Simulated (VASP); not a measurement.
VASP 6.6.1 run: YSb

INCAR

```
SIGMA = 0.02
ISMEAR = -1
ENCUT = 600
EDIFFG = -5E-3
NBANDS = 15
ISIF = 3
GGA = PS
LASPH = .TRUE.
PREC = Accurate
LREAL = .FALSE.
NELM = 100
EDIFF = 1E-7
IBRION = 2
NSW = 40
LCHARG = .FALSE.
PSTRESS = 100
LWAVE = .FALSE.
```

KPOINTS

```
KPOINTS created by Atomic Simulation Environment
0
Gamma
6 6 6
0 0 0
```

POSCAR

```
Y  Sb
 1.0000000000000000
     0.0000000000000000    3.4765685986785990    3.4765685986785990
     3.4765685986785990   -0.0000000000000000    3.4765685986785990
     3.4765685986785990    3.4765685986785990    0.0000000000000000
 Y   Sb
   1   1
Cartesian
 -0.0000000000000000  0.0000000000000000  0.0000000000000000
  1.7382842993392995  1.7382842993392995  1.7382842993392995
```

The recommended PBE PAW datasets give the neutral cell 16 valence electrons.

Command

```
mpirun -np 1 vasp_std
```

OSZICAR

```
N       E                     dE             d eps       ncg     rms          rms(c)
DAV:   1     0.584048300447E+02    0.58405E+02   -0.70675E+03   480   0.101E+03
DAV:   2    -0.950074212702E+01   -0.67906E+02   -0.62963E+02   636   0.197E+02
DAV:   3    -0.135289576475E+02   -0.40282E+01   -0.39719E+01   766   0.353E+01
DAV:   4    -0.136713651182E+02   -0.14241E+00   -0.14231E+00   606   0.669E+00
DAV:   5    -0.136749412982E+02   -0.35762E-02   -0.35759E-02   755   0.957E-01    0.217E+01
DAV:   6    -0.125567727811E+02    0.11182E+01   -0.15933E+00   564   0.609E+00    0.164E+01
DAV:   7    -0.124985308105E+02    0.58242E-01   -0.91531E-01   657   0.467E+00    0.485E+00
DAV:   8    -0.124794794470E+02    0.19051E-01   -0.29072E-01   543   0.291E+00    0.714E-01
DAV:   9    -0.124727059217E+02    0.67735E-02   -0.17370E-02   529   0.847E-01    0.253E-01
DAV:  10    -0.124723283740E+02    0.37755E-03   -0.39668E-03   614   0.338E-01    0.246E-01
...
DAV:   1    -0.121300312044E+02    0.93422E-02   -0.87827E-03   748   0.617E-01    0.162E-01
DAV:   2    -0.121296396497E+02    0.39155E-03   -0.11286E-03   722   0.243E-01    0.901E-02
DAV:   3    -0.121295122892E+02    0.12736E-03   -0.63205E-04   832   0.130E-01    0.817E-02
DAV:   4    -0.121295347765E+02   -0.22487E-04   -0.38358E-05   543   0.502E-02    0.282E-02
DAV:   5    -0.121295409878E+02   -0.62113E-05   -0.36730E-05   849   0.250E-02    0.751E-03
DAV:   6    -0.121295426271E+02   -0.16393E-05   -0.19878E-06   571   0.932E-03    0.385E-03
DAV:   7    -0.121295429570E+02   -0.32993E-06   -0.33623E-07   685   0.338E-03    0.168E-03
DAV:   8    -0.121295431866E+02   -0.22966E-06   -0.40546E-08   275   0.186E-03    0.239E-04
DAV:   9    -0.121295431835E+02    0.31494E-08   -0.90479E-09   282   0.545E-04
   7 F= -.79081027E+01 E0= -.79081027E+01  d E =-.860045E-04
```

Standard output (part)

```
POSCAR found type information on POSCAR Y Sb
 POSCAR found :  2 types and       2 ions
 LDA part: xc-table for (Slater+PW92), standard interpolation
 POSCAR, INCAR and KPOINTS ok, starting setup
 WAVECAR not read
 entering main loop
 curvature:   0.00 expect dE= 0.000E+00 dE for cont linesearch  0.000E+00
 search vector abs. value=  0.261E+01
 bond charge predicted
 trial-energy change:    0.424104  1 .order    0.698699   -2.605225    4.002623
 bond charge predicted
 curvature:  -0.20 expect dE=-0.209E-02 dE for cont linesearch -0.209E-02
 ZBRENT: interpolating
 opt :   0.4779  next Energy=    -7.907548 (dE=-0.681E+00)
 bond charge predicted
 curvature:  -0.17 expect dE=-0.583E-04 dE for cont linesearch -0.583E-04
 ZBRENT: interpolating
 opt :   0.4875  next Energy=    -7.908100 (dE=-0.681E+00)
 bond charge predicted
 curvature:  -0.21 expect dE=-0.779E-04 dE for cont linesearch -0.779E-04
 ZBRENT: accuracy reached
 search vector abs. value=  0.376E-03
 bond charge predicted
 bond charge predicted
 curvature:  -0.22 expect dE=-0.339E-07 dE for cont linesearch -0.339E-07
 search vector abs. value=  0.154E-06
 reached required accuracy - stopping structural energy minimisation
```

From OUTCAR

```
k-points           NKPTS =     16   k-points in BZ     NKDIM =     16   number of bands    NBANDS=     15

   NELECT =      16.0000    total number of electrons

   dimension x,y,z NGX =    40 NGY =   40 NGZ =   40
   dimension x,y,z NGXF=    80 NGYF=   80 NGZF=   80

  energy-cutoff  :      600.00
  volume of cell :       67.63
      direct lattice vectors                 reciprocal lattice vectors
    -0.000000000  3.233804441  3.233804441    -0.154616647  0.154616647  0.154616647
     3.233804441  0.000000000  3.233804441     0.154616647 -0.154616647  0.154616647
     3.233804441  3.233804441 -0.000000000     0.154616647  0.154616647 -0.154616647

 k-points in reciprocal lattice and weights: KPOINTS created by Atomic Simulation Env
   0.00000000  0.00000000  0.00000000       0.005
   0.16666667  0.00000000  0.00000000       0.037
   0.33333333  0.00000000  0.00000000       0.037
   0.50000000  0.00000000  0.00000000       0.019
   0.16666667  0.16666667  0.00000000       0.028
   0.33333333  0.16666667  0.00000000       0.111
   0.50000000  0.16666667  0.00000000       0.111
  -0.33333333  0.16666667  0.00000000       0.111
   ...

 E-fermi :   3.4564

 k-point     1 :       0.0000    0.0000    0.0000
  band No.  band energies     occupation
      1     -38.8077      2.00000
      2     -18.8733      2.00000
      3     -18.8733      2.00000
      4     -18.8733      2.00000
      5      -5.6318      2.00000
      6       2.0726      2.00000
      7       2.0726      2.00000
      8       2.0726      2.00000
      9       5.8127      0.00000
     10       5.8127      0.00000
     11       6.2599      0.00000
     12       9.8239      0.00000
     13       9.8239      0.00000
     14       9.8239      0.00000
     15      11.4995      0.00000

 k-point     2 :       0.1667    0.0000    0.0000
  band No.  band energies     occupation
      1     -38.8065      2.00000
      2     -18.8976      2.00000
      3     -18.8768      2.00000
      4     -18.8768      2.00000
      5      -5.4357      2.00000
      6       1.6071      2.00000
      7       2.1729      2.00000
      8       2.1729      2.00000
      9       5.6745      0.00000
     10       5.6745      0.00000
     11       7.1158      0.00000
     12       8.8937      0.00000
     13       9.9869      0.00000
     14       9.9869      0.00000
     15      10.2790      0.00000

 k-point     3 :       0.3333    0.0000    0.0000
  band No.  band energies     occupation
      1     -38.8042      2.00000
      2     -18.9454      2.00000
      3     -18.8836      2.00000
      4     -18.8836      2.00000
      5      -5.0145      2.00000
      6       1.0073      2.00000
      7       2.3333      2.00000
      8       2.3333      2.00000
      9       5.7704      0.00000
     10       5.7704      0.00000
     11       6.7707      0.00000
     12       8.1797      0.00000
     13       8.8147      0.00000
     14       8.8147      0.00000
     15      10.7502      0.00000

 ...

  Total        4.2199801      4.2199801      4.2199801     -0.0000000      0.0000000      0.0000000
  in kB       99.9654062     99.9654062     99.9654062     -0.0000000      0.0000000      0.0000000
  external PRESSURE =      -0.0345938 kB  Pullay stress =     100.0000000 kB

 POSITION                                       TOTAL-FORCE (eV/Angst)
 -----------------------------------------------------------------------------------
      0.00000      0.00000     -0.00000        -0.000000     -0.000000     -0.000000
      1.61690      1.61690      1.61690         0.000000      0.000000      0.000000
 -----------------------------------------------------------------------------------
    total drift:                               -0.000000     -0.000000     -0.000000

  FREE ENERGIE OF THE ION-ELECTRON SYSTEM (eV)
  ---------------------------------------------------
  free  energy   TOTEN  =       -12.1295431835 eV

  energy  without entropy=      -12.1295431835  energy(sigma->0) =      -12.12954318
```

| ionic step | ΔH (meV/atom) | volume (Å³) | largest force (eV/Å) | pressure (GPa) | electronic steps |
| --- | --- | --- | --- | --- | --- |
| 1 | 0.0 | 84.04 | 0.000 | -1.44 | 16 |
| 2 | 212.1 | 52.58 | 0.000 | 38.09 | 12 |
| 3 | -339.4 | 68.47 | 0.000 | 9.10 | 12 |
| 4 | -340.5 | 67.78 | 0.000 | 9.84 | 9 |
| 5 | -340.5 | 67.48 | 0.000 | 10.17 | 9 |
| 6 | -340.5 | 67.79 | 0.000 | 9.82 | 9 |
| 7 | -340.5 | 67.63 | 0.000 | 10.00 | 9 |

It converged. Results: relaxed cell vector lengths 4.573, 4.573, 4.573 Å; relaxed cell volume 67.63 Å³.

 The volume moved far on the plane waves of the start cell, so a restart from CONTCAR is due.

On sound settings the PBEsol relaxation ends at 80.84 Å³.

The run took about 2.7 min on one core of a shared host (Intel Xeon Platinum 8488C) and held 0.28 GiB at most.
